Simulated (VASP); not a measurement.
OSZICAR of a VASP run on PtTe₂ (1T layered):

### OSZICAR
```
       N       E                     dE             d eps       ncg     rms          rms(c)
DAV:   1     0.912775103011E+02    0.91278E+02   -0.80226E+03  1524   0.100E+03
DAV:   2    -0.131880642377E+02   -0.10447E+03   -0.10225E+03  1962   0.197E+02
DAV:   3    -0.168016889482E+02   -0.36136E+01   -0.35841E+01  1801   0.399E+01
DAV:   4    -0.168513007602E+02   -0.49612E-01   -0.49599E-01  2137   0.499E+00
DAV:   5    -0.168517981697E+02   -0.49741E-03   -0.49741E-03  1872   0.390E-01    0.139E+01
DAV:   6    -0.165371866599E+02    0.31461E+00   -0.24116E+00  1556   0.142E+01    0.890E+00
DAV:   7    -0.164260630746E+02    0.11112E+00   -0.61188E-01  1535   0.800E+00    0.382E+00
DAV:   8    -0.163924894662E+02    0.33574E-01   -0.79852E-02  1647   0.248E+00    0.953E-01
DAV:   9    -0.163905574322E+02    0.19320E-02   -0.90090E-03  1696   0.834E-01    0.474E-01
DAV:  10    -0.163905027060E+02    0.54726E-04   -0.13315E-03  1654   0.274E-01    0.984E-02
DAV:  11    -0.163904619200E+02    0.40786E-04   -0.23512E-04  1717   0.134E-01    0.341E-02
DAV:  12    -0.163904634571E+02   -0.15370E-05   -0.13990E-05  1696   0.267E-02    0.331E-02
DAV:  13    -0.163904622881E+02    0.11690E-05   -0.19701E-06  1178   0.103E-02    0.796E-03
DAV:  14    -0.163904617415E+02    0.54665E-06   -0.23266E-06   910   0.137E-02
   1 F= -.16390462E+02 E0= -.16390783E+02  d E =-.163905E+02
       N       E                     dE             d eps       ncg     rms          rms(c)
DAV:   1    -0.163965705069E+02   -0.61082E-02   -0.16511E-01  1528   0.309E+00    0.449E-01
DAV:   2    -0.163931015967E+02    0.34689E-02   -0.23968E-02  1535   0.153E+00    0.280E-01
DAV:   3    -0.163923160090E+02    0.78559E-03   -0.20731E-03  1647   0.471E-01    0.825E-02
DAV:   4    -0.163921317892E+02    0.18422E-03   -0.90116E-04  1682   0.177E-01    0.710E-02
DAV:   5    -0.163921217964E+02    0.99928E-05   -0.53109E-05  1780   0.639E-02    0.790E-02
DAV:   6    -0.163921222959E+02   -0.49943E-06   -0.32713E-06  1596   0.149E-02
   2 F= -.16392122E+02 E0= -.16392418E+02  d E =-.166055E-02
       N       E                     dE             d eps       ncg     rms          rms(c)
DAV:   1    -0.164186672306E+02   -0.26545E-01   -0.94139E-01  1521   0.738E+00    0.107E+00
DAV:   2    -0.163989732488E+02    0.19694E-01   -0.14190E-01  1535   0.367E+00    0.684E-01
DAV:   3    -0.163942242172E+02    0.47490E-02   -0.12630E-02  1640   0.117E+00    0.197E-01
DAV:   4    -0.163931847305E+02    0.10395E-02   -0.52589E-03  1689   0.430E-01    0.172E-01
DAV:   5    -0.163931228328E+02    0.61898E-04   -0.31022E-04  1787   0.155E-01    0.192E-01
DAV:   6    -0.163931262573E+02   -0.34245E-05   -0.18425E-05  1661   0.353E-02    0.109E-01
DAV:   7    -0.163931101618E+02    0.16095E-04   -0.49323E-05  1535   0.596E-02    0.127E-02
DAV:   8    -0.163931103708E+02   -0.20898E-06   -0.41573E-06  1598   0.143E-02
   3 F= -.16393110E+02 E0= -.16393235E+02  d E =-.264863E-02
       N       E                     dE             d eps       ncg     rms          rms(c)
DAV:   1    -0.163947237308E+02   -0.16136E-02   -0.54280E-02  1514   0.178E+00    0.255E-01
DAV:   2    -0.163935862768E+02    0.11375E-02   -0.78319E-03  1535   0.876E-01    0.165E-01
DAV:   3    -0.163933294915E+02    0.25679E-03   -0.69131E-04  1633   0.270E-01    0.478E-02
DAV:   4    -0.163932678193E+02    0.61672E-04   -0.28243E-04  1682   0.990E-02    0.407E-02
DAV:   5    -0.163932648829E+02    0.29364E-05   -0.17297E-05  1787   0.359E-02    0.450E-02
DAV:   6    -0.163932650329E+02   -0.14997E-06   -0.10499E-06   841   0.893E-03
   4 F= -.16393265E+02 E0= -.16393442E+02  d E =-.280329E-02
       N       E                     dE             d eps       ncg     rms          rms(c)
DAV:   1    -0.163947480576E+02   -0.14832E-02   -0.98113E-02  1598   0.223E+00    0.331E-01
DAV:   2    -0.163939313287E+02    0.81673E-03   -0.66879E-03  1703   0.724E-01    0.143E-01
DAV:   3    -0.163936517298E+02    0.27960E-03   -0.81070E-04  1682   0.272E-01    0.107E-01
DAV:   4    -0.163935830869E+02    0.68643E-04   -0.15726E-04  1717   0.928E-02    0.391E-02
DAV:   5    -0.163935669347E+02    0.16152E-04   -0.37637E-05  1759   0.436E-02    0.192E-02
DAV:   6    -0.163935666012E+02    0.33356E-06   -0.54311E-06  1556   0.180E-02
   5 F= -.16393567E+02 E0= -.16393672E+02  d E =-.301568E-03
       N       E                     dE             d eps       ncg     rms          rms(c)
DAV:   1    -0.163938050627E+02   -0.23813E-03   -0.11569E-02  1591   0.768E-01    0.110E-01
DAV:   2    -0.163937085698E+02    0.96493E-04   -0.76936E-04  1710   0.245E-01    0.487E-02
DAV:   3    -0.163936760547E+02    0.32515E-04   -0.90998E-05  1668   0.911E-02    0.381E-02
DAV:   4    -0.163936679443E+02    0.81104E-05   -0.18268E-05  1731   0.315E-02    0.135E-02
DAV:   5    -0.163936660203E+02    0.19239E-05   -0.43361E-06  1542   0.148E-02    0.620E-03
DAV:   6    -0.163936659830E+02    0.37331E-07   -0.58184E-07   750   0.603E-03
   6 F= -.16393666E+02 E0= -.16393797E+02  d E =-.400950E-03
       N       E                     dE             d eps       ncg     rms          rms(c)
DAV:   1    -0.163936662658E+02   -0.24545E-06   -0.17545E-05  1605   0.303E-02    0.396E-03
DAV:   2    -0.163936661100E+02    0.15580E-06   -0.10080E-06   757   0.913E-03
   7 F= -.16393666E+02 E0= -.16393796E+02  d E =-.401077E-03
       N       E                     dE             d eps       ncg     rms          rms(c)
DAV:   1    -0.163937466409E+02   -0.80375E-04   -0.14459E-03  1521   0.276E-01    0.239E-02
DAV:   2    -0.163937305400E+02    0.16101E-04   -0.49049E-05  1815   0.520E-02    0.117E-02
DAV:   3    -0.163937264681E+02    0.40719E-05   -0.10692E-05  1754   0.234E-02    0.705E-03
DAV:   4    -0.163937261027E+02    0.36535E-06   -0.23770E-06  1060   0.133E-02
   8 F= -.16393726E+02 E0= -.16393846E+02  d E =-.599927E-04
```

Q: Which electronic solver shows in the log?

A: It is blocked Davidson (ALGO = Normal, or the opening steps of other solvers). The INCAR had ALGO = Normal.

Q: Can the final energy be trusted as converged?

A: Self-consistency was reached. It stopped with EDIFF = 1E-6, NELM = 100, NSW = 60 and EDIFFG = -0.02 after 8 ionic steps (LDA (Ceperley-Alder, Perdew-Zunger), plane waves, VASP's LDA PAW potentials (set 64)).

The compound is PtTe2 in the 1T layered structure. This run relaxes it. Symmetry was kept, so distortions that lower it aren't found. The start is the result of an earlier pass.
